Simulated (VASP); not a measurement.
These are RPBE GGA, VASP's PBE PAW potentials (set 64) (plane waves; VASP 6.6.1) values and carry that method's errors.

VASP ran on this input.

INCAR:
```
! general
SYSTEM = AlB2
PREC   = Accurate
ENCUT  = 520   ! plane-wave cut-off (eV)
LREAL  = F   ! projection in real space or not
LASPH  = T

! electronic loop
EDIFF  = 1E-6
NELM   = 100
ALGO   = Normal

! smearing
ISMEAR = 1   ! Methfessel-Paxton
SIGMA  = 0.1   ! width (eV)

! functional
GGA    = RP

! ions
IBRION = 2   ! conjugate gradients
NSW    = 60   ! most ionic steps
ISIF   = 3
EDIFFG = -0.02

! output
LWAVE  = F
LCHARG = F
```

POSCAR:
```
AlB2
1.0
  1.5075395153  -2.6111345673   0.0000000000
  1.5075395153   2.6111345673   0.0000000000
  0.0000000000   0.0000000000   3.3311045938
Al B
1 2
direct
  0.0000000000   0.0000000000   0.0000000000
  0.3333330000   0.6666670000   0.5000000000
  0.6666670000   0.3333330000   0.5000000000
```

File KPOINTS:
```
Automatic mesh
0
Gamma
11 11 8
0 0 0
```

POTCAR, in this order: Al B (PBE.64 set). Program: vasp_std.

What VASP printed:

### OSZICAR
```
       N       E                     dE             d eps       ncg     rms          rms(c)
DAV:   1     0.630775966046E+01    0.63078E+01   -0.38556E+03  1312   0.868E+02
DAV:   2    -0.176703639896E+02   -0.23978E+02   -0.22742E+02  1896   0.119E+02
DAV:   3    -0.179149873019E+02   -0.24462E+00   -0.24460E+00  1696   0.152E+01
DAV:   4    -0.179154658683E+02   -0.47857E-03   -0.47856E-03  2000   0.625E-01
DAV:   5    -0.179154665867E+02   -0.71835E-06   -0.71825E-06  1776   0.144E-02    0.565E+00
DAV:   6    -0.166071474839E+02    0.13083E+01   -0.28864E+00  1480   0.984E+00    0.267E+00
DAV:   7    -0.164167270413E+02    0.19042E+00   -0.96418E-01  1656   0.570E+00    0.907E-01
DAV:   8    -0.164148776277E+02    0.18494E-02   -0.17185E-02  1384   0.140E+00    0.221E-01
DAV:   9    -0.164145972776E+02    0.28035E-03   -0.19407E-03  1672   0.275E-01    0.810E-02
DAV:  10    -0.164146040150E+02   -0.67374E-05   -0.32791E-05  1800   0.586E-02    0.281E-02
DAV:  11    -0.164146049023E+02   -0.88731E-06   -0.37928E-06  1712   0.167E-02
   1 F= -.16414605E+02 E0= -.16414374E+02  d E =-.164146E+02
       N       E                     dE             d eps       ncg     rms          rms(c)
DAV:   1    -0.164172054370E+02   -0.26014E-02   -0.65682E-02  1856   0.232E+00    0.165E-01
DAV:   2    -0.164159342830E+02    0.12712E-02   -0.30466E-03  1584   0.386E-01    0.819E-02
DAV:   3    -0.164156750346E+02    0.25925E-03   -0.12435E-03  1632   0.214E-01    0.239E-02
DAV:   4    -0.164156672888E+02    0.77458E-05   -0.31984E-05  1464   0.509E-02    0.951E-03
DAV:   5    -0.164156662170E+02    0.10718E-05   -0.22744E-06  1592   0.110E-02    0.268E-03
DAV:   6    -0.164156661489E+02    0.68137E-07   -0.28423E-07   800   0.389E-03
   2 F= -.16415666E+02 E0= -.16415533E+02  d E =-.106125E-02
       N       E                     dE             d eps       ncg     rms          rms(c)
DAV:   1    -0.164165312979E+02   -0.86508E-03   -0.96681E-03  1864   0.887E-01    0.633E-02
DAV:   2    -0.164163444725E+02    0.18683E-03   -0.45361E-04  1568   0.149E-01    0.315E-02
DAV:   3    -0.164163088307E+02    0.35642E-04   -0.18198E-04  1632   0.820E-02    0.925E-03
DAV:   4    -0.164163086424E+02    0.18828E-06   -0.48338E-06  1464   0.196E-02
   3 F= -.16416309E+02 E0= -.16416089E+02  d E =-.170374E-02
       N       E                     dE             d eps       ncg     rms          rms(c)
DAV:   1    -0.164164130024E+02   -0.10417E-03   -0.17895E-03  1568   0.459E-01    0.300E-02
DAV:   2    -0.164163888118E+02    0.24191E-04   -0.60952E-05  1632   0.551E-02    0.162E-02
DAV:   3    -0.164163850335E+02    0.37783E-05   -0.21401E-05  1624   0.296E-02    0.404E-03
DAV:   4    -0.164163851230E+02   -0.89524E-07   -0.70567E-07   856   0.668E-03
   4 F= -.16416385E+02 E0= -.16416170E+02  d E =-.764806E-04
```

**OUTCAR**
```
------------------------ aborting loop because EDIFF is reached ----------------------------------------
  FORCE on cell =-STRESS in cart. coord.  units (eV):
  Direction    XX          YY          ZZ          XY          YZ          ZX
  --------------------------------------------------------------------------------------
  Total        0.0112695      0.0112695      0.0111710      0.0000000      0.0000000     -0.0000000
  in kB        0.6890323      0.6890320      0.6830120      0.0000000      0.0000000     -0.0000000
  external PRESSURE =       0.6870254 kB  Pullay stress =       0.0000000 kB
  volume of cell :       26.20
      direct lattice vectors                 reciprocal lattice vectors
     1.511047478 -2.617210533  0.000000000     0.330896287 -0.191043095 -0.000000000
     1.511047478  2.617210533  0.000000000     0.330896287  0.191043095  0.000000000
     0.000000000 -0.000000000  3.313058267    -0.000000000  0.000000000  0.301835923
 POSITION                                       TOTAL-FORCE (eV/Angst)
 -----------------------------------------------------------------------------------
      0.00000      0.00000      0.00000        -0.000000     -0.000000      0.000000
      1.51105      0.87241      1.65653        -0.000000      0.000000     -0.000000
      1.51105     -0.87241      1.65653         0.000000     -0.000000      0.000000
 -----------------------------------------------------------------------------------
    total drift:                                0.000000     -0.000000      0.000000
  FREE ENERGIE OF THE ION-ELECTRON SYSTEM (eV)
  ---------------------------------------------------
  free  energy   TOTEN  =       -16.4163851230 eV

  energy  without entropy=      -16.4157412020  energy(sigma->0) =      -16.41617048

 reached required accuracy - stopping structural energy minimisation
```
(Selected blocks of OUTCAR.)

File CONTCAR:
```
AlB2
   1.00000000000000
     1.5110474778552827   -2.6172105334185973    0.0000000000000000
     1.5110474778552827    2.6172105334185973    0.0000000000000000
     0.0000000000000000   -0.0000000000000000    3.3130582665103057
  Al              B
     1     2
Direct
     0.0000000000000000    0.0000000000000000    0.0000000000000000
     0.3333330000000032    0.6666669999999968    0.5000000000000000
     0.6666669999999968    0.3333330000000032    0.5000000000000000
```

The compound is AlB2 in the AlB2 type structure. This run relaxes it. Symmetry was kept, so distortions that lower it aren't found. The start is the result of an earlier pass. The electron count is odd and the run is not spin-polarised, which forces a metal.
